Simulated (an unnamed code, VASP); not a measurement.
# W: VASP beside the unnamed code

Aim: how closely do two programs agree when they are given the same cell, functional and k mesh? The structure shown is the end of the unnamed-code relaxation below.

Program: the unnamed code. Level of theory: plane waves, with VASP 6.6.1 beside it; PBEsol. Results are calculated unless marked as measured.

**1. The structure**

It takes space group I4/mmm (No. 139, tetragonal). Conventional cell: a = 3.128 Å, b = 3.128 Å, c = 3.248 Å, α = 90.00°, β = 90.00°, γ = 90.00°. W has 8 W at 2.74 Å nearest.

**2. The unnamed code: relaxation, PBEsol**

The unnamed code runs on its PAW soft_1 files.

This run makes the geometry at which the two programs are then compared.

input.yaml reads:

```yaml
crystal:
  lattice:
    - [3.129957925, 0.0, 0.0]
    - [0.0, 3.129957925, 0.0]
    - [0.0, 0.0, 3.2482183]
  atoms:
    - { symbol: W, position: [0.0, 0.0, 0.0] }
    - { symbol: W, position: [0.5, 0.5, 0.5] }
kpoints:
  mp_grid: { grid: [14, 14, 13] }
scf:
  occupations: { method: fermi_dirac, width: 0.05 }
hamiltonian:
  xc: pbesol
  pseudopotentials: { kind: paw, paw: { folder: soft_1 }, xc_functional: pbe }
basis:
  ecutwfc: 600
output:
  forces: true
  stress: true
relax:
  f_tol: 0.005
  max_steps: 70
  cell: { stress_tol: 0.02, p_target: 0, fix: [c, alpha, beta, gamma] }
```

The run is started by

```console
$ dft run input.yaml --threads 4 --pin off --max-ram 10240MiB --backend cpu --events-out ev --progress --plain --runs-dir out
```

Numbers of over 12 decimals in the logs are rounded to 6 here.

Log:

```text
Engine: dft, x86_64-unknown-linux-gnu
Pseudopotentials: kind: paw
Pseudopotential: W, paw, valence charge 14, recommended cutoff 420 eV (normal), soft_1/W.paw
Functional definition: PBEsol
  exchange = pbesol_x
  correlation = pbesol_c
Crystal: 2 atoms, lattice volume = 31.822 Å³
Basis set: ecut = 600 eV, 1045 PW (Γ), exchange–correlation on 54×54×54 points (8 copies of the dense FFT grid, shifted against one another)
Bands: 18, of which v1, the nominal top of the filled ones, is band 14 counted from 1 (13 counted from 0)
Symmetry: 32 space group operations
Space group: I4/mmm (ITA 139), of the structure as read, at distance tolerance 3.2e-5 Å
k-points: 252 of 2548
Non-local potential: W, projectors of the file, l = 0: 3, l = 1: 2, l = 2: 2, l = 3: 1
PAW form: soft (Blöchl's): semilocal exchange-correlation on the pseudo side does not see the compensation charge
PAW frozen core: W, regenerated for the run's functional, and the local potential with it (the file was generated under x = pbe(κ = 0.804, μ = 0.219515), c = pbe(β = 0.066725))
PAW one-centre angular grid: W, 590 points (default); XC on 64 Gauss nodes
Initial density: superposition of atomic densities (chi_scale 0.1, normalization cell)
Initial wavefunctions: pseudopotential atomic-orbital guess
Functional: x = pbesol(κ = 0.804, μ = 0.123457), c = pbesol(β = 0.046)
SCF iter   1: F=—  HF=-20515.583138 eV  |F-HF|=—  |Δ(HF+E_count)|=         —  Δρ=6.41e-2  dr2=1.14e0  ethr=3.10e-3  ⟨swp⟩=5.0  Hψ=18531  notcnv=0
preconditioner: auto → none  [metal: Δε(μ)=0.011 eV  Ē_g=5.885 eV  σ=0.050 eV  W_gap=0.06  n_scr=6 (ndim 8)  ℏωp=22.8 eV  f_vac=0.000  D(μ)=0.96/eV (n_scr^D=6)  sad-step TF]
SCF iter   2: F=—  HF=-20515.290375 eV  |F-HF|=—  |Δ(HF+E_count)|=   2.93e-1  Δρ=3.87e-2  dr2=4.06e-1  ethr=3.10e-3  ⟨swp⟩=2.0  Hψ=7479  notcnv=0
SCF iter   3: F=—  HF=-20515.134632 eV  |F-HF|=—  |Δ(HF+E_count)|=   1.56e-1  Δρ=1.67e-3  dr2=2.94e-4  ethr=1.45e-3  ⟨swp⟩=2.9  Hψ=8609  notcnv=0
SCF iter   4: F=—  HF=-20515.135039 eV  |F-HF|=—  |Δ(HF+E_count)|=   4.08e-4  Δρ=1.55e-4  dr2=5.80e-6  ethr=1.05e-6  ⟨swp⟩=2.2  Hψ=8078  notcnv=0
SCF iter   5: F=—  HF=-20515.135030 eV  |F-HF|=—  |Δ(HF+E_count)|=   9.45e-6  Δρ=1.88e-5  dr2=8.70e-8  ethr=2.07e-8  ⟨swp⟩=2.1  Hψ=7822  notcnv=0
SCF iter   6: F=-20515.135030 eV  HF=-20515.135030 eV  |F-HF|=9.09e-11  |Δ(HF+E_count)|=   1.42e-8  Δρ=1.55e-6  dr2=2.88e-10  ethr=3.11e-10  ⟨swp⟩=1.8  Hψ=14923  notcnv=0
SCF 1 converged in 6 iterations: F = -20515.135030 eV  dr2 = 2.88e-10
  greatest PAW one-centre occupation: 0.999 electrons in one spin orbital (limit 2), on the W atom at site 1 (counted from 0), in its partial waves of l = 0
relax step   1: F+E_penalty+E_count = -20515.13503001 eV  Δ(F+E_penalty+E_count) = +0.000e0 eV  max|allowed force component| = 4.043e-30 eV/Å  Δτ_max = 0.0000 Å  P = -4.129 GPa  Ω = 31.822 Å³  fix = [c, alpha, beta, gamma]  reactions: c -11.586 GPa  (6 SCF iters, dr2 threshold 1.00e-7 eV, accepted)
[...]
relax step   2: F+E_penalty+E_count = -20515.13467838 eV  Δ(F+E_penalty+E_count) = +3.516e-4 eV  max|allowed force component| = 2.317e-30 eV/Å  Δτ_max = 0.0000 Å  P = -2.745 GPa  Ω = 31.682 Å³  energy of the carried Pulay correction = +6.653e-6 eV  fix = [c, alpha, beta, gamma]  (6 SCF iters, dr2 threshold 2.00e-7 eV, rejected (line search))
[...]
relax step   3: F+E_penalty+E_count = -20515.13507524 eV  Δ(F+E_penalty+E_count) = -4.524e-5 eV  max|allowed force component| = 3.155e-30 eV/Å  Δτ_max = 0.0000 Å  P = -3.791 GPa  Ω = 31.787 Å³  energy of the carried Pulay correction = +1.640e-6 eV  fix = [c, alpha, beta, gamma]  reactions: c -11.367 GPa  (6 SCF iters, accepted)
[...]
relax step   4: F+E_penalty+E_count = -20515.13507350 eV  Δ(F+E_penalty+E_count) = +1.743e-6 eV  max|allowed force component| = 7.839e-30 eV/Å  Δτ_max = 0.0000 Å  P = -3.791 GPa  Ω = 31.787 Å³  fix = [c, alpha, beta, gamma]  reactions: c -11.367 GPa  stress off target by 2.49e-3 GPa on what of the cell is left free  SCF on the basis re-selected at this cell (its energy is not comparable with the rows above)  (7 SCF iters)
basis re-selected at this cell: Δ(F+E_penalty+E_count) = +1.743e-6 eV, ΔP = -0.000 GPa vs the last step (what re-selecting the basis moved, of the pressure what is left beyond the Pulay correction that the steps carried, after the strain that the cell walked since its last selection, with what the two solves' SCF thresholds leave and, on support functions, any second-order correction that the steps lacked; it is no measure of the basis error at this ecutwfc). The dense FFT grid was sized anew with the basis: this SCF ran on 25×25×27 points, the steps before it on 27×27×27, so part of this shift can come from that change (see relax.cell in the input reference). [rest of the remark cut]
SCF converged after 7 iterations
Free energy (F): -20515.135074 eV
Harris-Foulkes:  -20515.135074 eV  (|F-HF|=3.64e-12)
Internal energy: -20515.126349 eV  (E = F + TS)
E sigma→0 (E₀):  -20515.130711 eV
Entropy (-TS):   -0.008725 eV (-4.362 meV/atom)
Fermi energy:    22.204962 eV
--- Per-component energies (eV) ---
  E_band       = -174.592161
  E_kinetic    = 843.077766
  E_local      = -1091.882938  (includes V_loc(G=0)·N_el)
  E_nonlocal   = -45.690777
  E_hartree    = 455.611470
  E_xc         = -531.841054
  E_vxc        = -462.251523  (∫ρ·V_xc dr)
  E_paw        = -16902.503981  (= ΣΔE_a)
  E_vpaw       = -329.067701  (= ΣTr[D̂ρ^β])
  E_aug_tail   = 0.000072  (compensation charges beyond the density's cutoff)
  E_ewald      = -3242.340622
  E_core_change = 0.443715  (= ΣΔE_core)
  E_smearing   = -0.008725  (= −TS)
  E_closure    = 0.000000  (closes the sum)
  Σ components = -20515.135074   (vs F -20515.135074, Δ=0.00e0)
--- Forces (eV/Å), atoms counted from 1 ---
  atom   1  W     -0.00000000     0.00000000     0.00000000
  atom   2  W      0.00000000    -0.00000000     0.00000000
  max |Σ_I F_I| component: 3.06e-30 eV/Å
--- Stress (GPa, compression-positive) ---
       -0.002487       0.000000       0.000000
       -0.000000      -0.002487       0.000000
        0.000000       0.000000     -11.366631
  P = ⅓ Tr σ = -3.7905 GPa (-37.905 kbar)
--- Relaxed structure (3 steps of the walk, 2 accepted, 1 SCFs on fresh bases) ---
  F+E_penalty+E_count = -20515.13507350 eV   max|allowed force component| = 7.839e-30 eV/Å   (the final SCF, on the basis selected at the relaxed cell)
  cell:  # Å, volume = 31.7870 Å³
    - [3.128258, 0, 0.0]
    - [0, 3.128258, 0.0]
    - [0.0, 0.0, 3.2482183]
  atoms:
    - { symbol: W, position: [0.0, 0.0, 0.0] }
    - { symbol: W, position: [0.5, 0.5, 0.5] }
```

The job ended after 6.5 s (4 threads of AMD EPYC 9B14 (Zen 4), shared host; peak memory 0.54 GiB).

**3. VASP: single point, PBEsol, pair 1**

The same cell, functional, mesh and smearing now go to VASP, with its own data sets.

Lines of VASP's logs that name or quote its potential files are left out.

INCAR reads:

```
SYSTEM = W
PREC = Accurate
ENCUT = 600
EDIFF = 1E-06
NELM = 120
ISMEAR = -1
SIGMA = 0.05
LREAL = .FALSE.
ALGO = Normal
GGA = PS
NBANDS = 12
LASPH = .TRUE.
LORBIT = 11
LWAVE = .FALSE.
LCHARG = .FALSE.
ISIF = 2
GGA_COMPAT = .FALSE.
KPAR = 2
```

POSCAR reads:

```
W
1.0
    3.1282575214      0.0000000000      0.0000000000
    0.0000000000      3.1282575214      0.0000000000
    0.0000000000      0.0000000000      3.2482183000
W
2
Direct
    0.0000000000      0.0000000000      0.0000000000
    0.5000000000      0.5000000000      0.5000000000
```

KPOINTS reads:

```
Automatic mesh
0
Gamma
14 14 13
0 0 0
```

PAW data sets: W (PBE family, release 64).

The run is started by

```console
$ mpirun -np 2 vasp_std
```

Log:

```text
[banner, memory and clock lines left out]
running    2 mpi-ranks, on    1 nodes
 distrk:  each k-point on    1 cores,    2 groups
 distr:  one band on    1 cores,    1 groups

 POSCAR found type information on POSCAR W
 POSCAR found :  1 types and       2 ions
|                                                                             |
|               ----> ADVICE to this user running VASP <----                  |
|                                                                             |
|     You enforced a specific xc type in the INCAR file but a different       |
|     [... a line on the potential file left out ...]
|     I HOPE YOU KNOW WHAT YOU ARE DOING!                                     |
|                                                                             |

 LDA part: xc-table for (Slater+PW92), standard interpolation
 POSCAR, INCAR and KPOINTS ok, starting setup
 FFT: planning ... GRIDC
 FFT: planning ... GRID_SOFT
 FFT: planning ... GRID
 WAVECAR not read
 entering main loop
       N       E                     dE             d eps       ncg     rms          rms(c)
DAV:   1     0.379825938784E+02    0.37983E+02   -0.59131E+03  6048   0.990E+02
DAV:   2    -0.259149203990E+02   -0.63898E+02   -0.59055E+02  7188   0.242E+02
DAV:   3    -0.291497455230E+02   -0.32348E+01   -0.30928E+01  7524   0.445E+01
DAV:   4    -0.291979680708E+02   -0.48223E-01   -0.48100E-01  6608   0.547E+00
DAV:   5    -0.291982902680E+02   -0.32220E-03   -0.32216E-03  7328   0.422E-01    0.296E+01
DAV:   6    -0.281394894749E+02    0.10588E+01   -0.79031E-01  6600   0.617E+00    0.147E+01
DAV:   7    -0.277343894746E+02    0.40510E+00   -0.87812E-01  7096   0.654E+00    0.527E-01
DAV:   8    -0.277308219172E+02    0.35676E-02   -0.74005E-03  6400   0.599E-01    0.226E-01
DAV:   9    -0.277303390066E+02    0.48291E-03   -0.35181E-04  7424   0.111E-01    0.264E-02
DAV:  10    -0.277303498278E+02   -0.10821E-04   -0.12862E-05  7060   0.335E-02    0.229E-02
DAV:  11    -0.277303480964E+02    0.17315E-05   -0.33160E-06  6280   0.113E-02    0.156E-03
DAV:  12    -0.277303482217E+02   -0.12535E-06   -0.19060E-08  3272   0.168E-03
   1 F= -.27730348E+02 E0= -.27726016E+02  d E =-.866345E-02
```

Parts of OUTCAR (step 3):

```text
ion  position               nearest neighbor table
   1  0.000  0.000  0.000-   2 2.74   2 2.74   2 2.74   2 2.74   2 2.74   2 2.74   2 2.74   2 2.74

  LATTYP: Found a simple tetragonal cell.
 ALAT       =     3.1282575214
 C/A-ratio  =     1.0383474755

 Subroutine GETGRP returns: Found 16 space group operations
 (whereof 16 operations were pure point group operations)

The static configuration has the point symmetry D_4h.

 Found    252 irreducible k-points:

   k-points           NKPTS =    252   k-points in BZ     NKDIM =    252   number of bands    NBANDS=     12

   dimension x,y,z NGX =    28 NGY =   28 NGZ =   28
   dimension x,y,z NGXF=    56 NGYF=   56 NGZF=   56

   ENCUT  =  600.0 eV  44.10 Ry    6.64 a.u.   6.25  6.25  6.49*2*pi/ulx,y,z

   NELECT =      12.0000    total number of electrons

 k-points in reciprocal lattice and weights: Automatic mesh
   0.00000000  0.00000000  0.00000000       0.000
   0.07142857  0.00000000  0.00000000       0.002
   0.14285714  0.00000000  0.00000000       0.002
   0.21428571  0.00000000  0.00000000       0.002
   0.28571429  0.00000000  0.00000000       0.002
   0.35714286  0.00000000  0.00000000       0.002
   0.42857143  0.00000000  0.00000000       0.002
   0.50000000  0.00000000  0.00000000       0.001
   0.07142857  0.07142857  0.00000000       0.002
[...]
0.50000000  0.42857143  0.46153846       0.003
   0.50000000  0.50000000  0.46153846       0.001

 average (electrostatic) potential at core
       1 -37.7607       2 -37.7607

 E-fermi :   7.6500

 k-point     1 :       0.0000    0.0000    0.0000
  band No.  band energies     occupation
    ...
      2       1.7516      2.00000
      3       1.8624      2.00000
      4       6.2332      2.00000
      5       6.2332      2.00000
      6       6.7143      2.00000
      7       9.4857      0.00000
      8      10.1329      0.00000
      9      12.6354      0.00000
     10      12.7993      0.00000
     11      12.7993      0.00000
    ...

 k-point     2 :       0.0714    0.0000    0.0000
  band No.  band energies     occupation
    ...
      2       1.8276      2.00000
      3       1.9564      2.00000
      4       6.2139      2.00000
      5       6.2924      2.00000
      6       6.6918      2.00000
      7       9.4749      0.00000
      8      10.0297      0.00000
      9      12.1134      0.00000
     10      12.1242      0.00000
     11      12.6740      0.00000
    ...

 k-point     3 :       0.1429    0.0000    0.0000
  band No.  band energies     occupation
    ...
      2       2.0375      2.00000
      3       2.2353      2.00000
      4       6.1689      2.00000
      5       6.4690      2.00000
      6       6.6375      2.00000
      7       9.1648      0.00000
      8      10.0337      0.00000
      9      10.9582      0.00000
     10      11.1177      0.00000
     11      12.3165      0.00000
    ...

  Total       -0.6189009     -0.6189009     -2.8975065      0.0000000     -0.0000000     -0.0000000
  in kB      -31.1947494    -31.1947494   -146.0443623      0.0000000     -0.0000000     -0.0000000
  external PRESSURE =     -69.4779537 kB  Pullay stress =       0.0000000 kB

  energy-cutoff  :      600.00
  volume of cell :       31.79
      direct lattice vectors                 reciprocal lattice vectors
     3.128257521  0.000000000  0.000000000     0.319666777  0.000000000  0.000000000
     0.000000000  3.128257521  0.000000000     0.000000000  0.319666777  0.000000000
     0.000000000  0.000000000  3.248218300     0.000000000  0.000000000  0.307861082

 POSITION                                       TOTAL-FORCE (eV/Angst)
 -----------------------------------------------------------------------------------
      0.00000      0.00000      0.00000        -0.000000     -0.000000      0.000000
      1.56413      1.56413      1.62411         0.000000      0.000000     -0.000000
 -----------------------------------------------------------------------------------
    total drift:                                0.000000      0.000000      0.000000

  FREE ENERGIE OF THE ION-ELECTRON SYSTEM (eV)
  ---------------------------------------------------
  free  energy   TOTEN  =       -27.7303482217 eV

  energy  without entropy=      -27.7216847716  energy(sigma->0) =      -27.72601650

 total charge
# of ion       s       p       d       tot
------------------------------------------
    1        0.669   0.717   4.164   5.551
    2        0.669   0.717   4.164   5.551
--------------------------------------------------
tot          1.339   1.434   8.328  11.101

[... 3 further parts left out ...]
```

The run ends at a pressure of -6.95 GPa.

**4. Side by side**

Known differences besides the potentials themselves: the data sets hold 28 valence electrons in the unnamed code (on its PAW soft_1 files) and 12 in VASP; the unnamed code makes its cores anew for this functional, VASP keeps those of its PBE data sets; the unnamed code's pressure holds a Pulay correction, VASP's none. Total energies have different zeros and are not compared.

Compared:

| quantity | unnamed code | VASP | difference |
| --- | --- | --- | --- |
| pressure (GPa) | -3.79 | -6.95 | +3.16 |

**5. Further runs**

Further runs change the set-up of one program: the unnamed code's method, potentials or start, or VASP's data sets, cutoff or form of LDA. The table gives that difference for each run.

| run | pressure (GPa) |
| --- | --- |
| as above | 3.2 |
| VASP with the data sets W_sv and a cutoff of 500 eV | -0.54 |

**6. The unnamed code: relaxation, PBEsol**

This run makes the geometry at which the two programs are then compared. The cell compared in this pair holds 31.11 Å³, against 31.79 Å³ for the pair before.

The structure compared here is the end of the unnamed-code relaxation.

input.yaml, the sections that differ from step 2:

```yaml
crystal:
  lattice:
    - [3.16937805, 0.0, 0.0]
    - [0.0, 3.16937805, 0.0]
    - [0.0, 0.0, 3.0905378]
  atoms:
    - { symbol: W, position: [0.0, 0.0, 0.0] }
    - { symbol: W, position: [0.5, 0.5, 0.5] }
kpoints:
  mp_grid: { grid: [14, 14, 14] }
output:
  forces: true
  stress: true
  write_density: true
  write_potential: true
  elf: true
  volumetric_format: npy
# scf, hamiltonian, basis, relax: as in step 2
```

The run is started by

```console
$ dft run input.yaml --threads 4 --pin off --max-ram 10240MiB --backend cpu --events-out ev --progress --plain --runs-dir out
```

Log:

```text
[...]
Crystal: 2 atoms, lattice volume = 31.044 Å³
Basis set: ecut = 600 eV, 1029 PW (Γ), exchange–correlation on 54×54×50 points (8 copies of the dense FFT grid, shifted against one another)
Bands: 18, of which v1, the nominal top of the filled ones, is band 14 counted from 1 (13 counted from 0)
Symmetry: 32 space group operations
[...]
k-points: 288 of 2744
[...]
k-point 287: bands = [... 10 lower, 19.6651, 19.6651, 19.8421, 19.8421, 25.9646, 25.9646, 26.2029, 26.2029]
--- Relaxed structure (3 steps of the walk, 2 accepted, 1 SCFs on fresh bases) ---
[...]
cell:  # Å, volume = 31.1124 Å³
    - [3.172849, 0, 0]
    - [0, 3.172849, 0]
    - [0, 0, 3.0905378]
  atoms:
    - { symbol: W, position: [0.0, 0.0, 0.0] }
    - { symbol: W, position: [0.500000, 0.500000, 0.500000] }
[key lines of the parts left out:]
SCF converged after 7 iterations
Free energy (F): -20515.151726 eV
Fermi energy:    22.779717 eV
P = ⅓ Tr σ = 2.9854 GPa (29.854 kbar)
```

Wall time 7.8 s (4 threads of AMD EPYC 9B14 (Zen 4), shared host); peak memory 0.58 GiB.

**7. VASP: single point, PBEsol, pair 2**

The same cell, functional, mesh and smearing now go to VASP, with its own data sets.

INCAR is that of step 3.

POSCAR reads:

```
W
1.0
    3.1728491344      0.0000000000      0.0000000000
    0.0000000000      3.1728491344      0.0000000000
    0.0000000000      0.0000000000      3.0905378000
W
2
Direct
    0.0000000000      0.0000000000      0.0000000000
    0.5000000000      0.5000000000      0.5000000000
```

KPOINTS reads:

```
Automatic mesh
0
Gamma
14 14 14
0 0 0
```

The run is started by

```console
$ mpirun -np 2 vasp_std
```

Log:

```text
[banner, memory and clock lines left out]
running    2 mpi-ranks, on    1 nodes
[...]
[... a notice as in an earlier step ...]

 LDA part: xc-table for (Slater+PW92), standard interpolation
 POSCAR, INCAR and KPOINTS ok, starting setup
[...]
entering main loop
       N       E                     dE             d eps       ncg     rms          rms(c)
DAV:   1     0.394059916408E+02    0.39406E+02   -0.59362E+03  6912   0.995E+02
DAV:   2    -0.259059112639E+02   -0.65312E+02   -0.60321E+02  8172   0.245E+02
DAV:   3    -0.291381511744E+02   -0.32322E+01   -0.31024E+01  8668   0.446E+01
DAV:   4    -0.291847065378E+02   -0.46555E-01   -0.46410E-01  7552   0.523E+00
[...]
DAV:  10    -0.277606300721E+02   -0.11719E-04   -0.11870E-05  7904   0.319E-02    0.222E-02
DAV:  11    -0.277606280800E+02    0.19921E-05   -0.32556E-06  7136   0.113E-02    0.141E-03
DAV:  12    -0.277606282291E+02   -0.14915E-06   -0.18977E-08  3828   0.175E-03
   1 F= -.27760628E+02 E0= -.27756222E+02  d E =-.881261E-02
```

[end of part 1 of 2]

[Lines on the potential files, build, host, timing and source positions are cut from VASP's logs without a mark.]

[Logs are printed without paths, hosts, clocks, repeated set-up lines and the standing remarks that a program may print on its own settings, such as how far it seeks lower states.]

[Hosts, paths, dates, database ids (printed as entryN), source tags and the programs' standing remarks are cut or masked in the printed files.]

[VASP runs that did not converge can be left out without a line of their own.]
